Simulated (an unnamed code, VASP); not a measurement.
# One calculation of NbTe2, two programs

```
CELL_PARAMETERS angstrom
3.63003 0.00000 0.00000
-1.81501 3.14369 0.00000
0.00000 0.00000 20.31426
ATOMIC_POSITIONS crystal
Nb 0.00000 0.00000 0.28833
Te 0.33333 0.66667 0.37975
Te 0.33333 0.66667 0.19691
```

Alike in both runs: task single point; functional PBE; dispersion D3(BJ); k mesh 9 × 9 × 1; occupations gaussian, width 0.1 eV; no spin polarisation.

|  | VASP | unnamed code |
| --- | --- | --- |
| version | VASP 6.6.1 | unnamed code |
| potentials or method | VASP PAW PBE potentials, release 64 (Nb_sv, Te) | scalar-relativistic, plane waves, PAW |
| plane-wave cutoff (eV) | 520 | 420 |
| valence electrons in the cell | 25 | 45 |

```csv
,VASP,unnamed code,unnamed code less VASP
gap on the k mesh at the Fermi level (eV),none,none,-
rms of the force components (eV/Å),0.001,0.004,+0.0026
```

Atom by atom the forces differ by 0.003 eV/Å (rms over components). A gap of «none» marks a metal or a gap that the smearing closes. The two sets of potentials don't hold the same shells in valence.

Spin-orbit coupling is left out, which matters for the levels of Te.

Run times:

|  | VASP | unnamed code |
| --- | --- | --- |
| wall time | not given | 4.9 s |
| run on | 1 core | 1 thread |
| processor | Intel Xeon Platinum 8488C (Sapphire Rapids) | Arm Neoverse V2 |
| launch command | `mpirun -np 1 vasp_std > vasp.out` | `dft run input.yaml --threads 1 --pin off --max-ram 3072MiB --backend cpu --events-out ev --progress --plain --runs-dir out` |

Each time is that of a single run on a host shared with other jobs, which can slow it. A run may also have computed things that aren't shown. The unnamed code was a development build.
